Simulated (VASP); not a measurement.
All values below come from r2SCAN+rVV10, VASP's PBE PAW potentials (set 64) (plane waves; VASP).

The input files of a VASP run:

File KPOINTS:
```
Automatic mesh
0
Gamma
8 8 8
0 0 0
```

**INCAR**
```
ALGO  =  Normal
BPARAM  =  11.95
CPARAM  =  0.0093
EDIFF  =  1E-7
ENCUT  =  520
ISIF  =  2
ISMEAR  =  0
LASPH  =  T
LCHARG  =  F
LMAXMIX  =  4
LMIXTAU  =  T
LREAL  =  F
LUSE_VDW  =  T
LWAVE  =  F
METAGGA  =  R2SCAN
NELM  =  100
PREC  =  Accurate
SIGMA  =  0.05
SYSTEM  =  AlSb
```

File POSCAR:
```
AlSb
1
    0.0000000000     3.0207211083     3.0207211083
    3.0207211083     0.0000000000     3.0207211083
    3.0207211083     3.0207211083     0.0000000000
Al Sb
1 1
Direct
  0.0000000000   0.0000000000   0.0000000000
  0.2500000000   0.2500000000   0.2500000000
```

POTCAR, in this order: Al Sb (PBE.64 set). Program: vasp_std.

What will the output report for the number of irreducible k-points (NKPTS), largest plane-wave count, number of space-group operations, FFT grid (NGX, NGY, NGZ)?

```yaml
number of irreducible k-points (NKPTS): 29
largest_plane_wave_count: 1524
number_of_space_group_operations: 24
FFT grid (NGX, NGY, NGZ): 32 × 32 × 32
```

The compound is AlSb in the zinc blende structure. This cell is one point of a volume scan, at 0.94 of the reference volume.
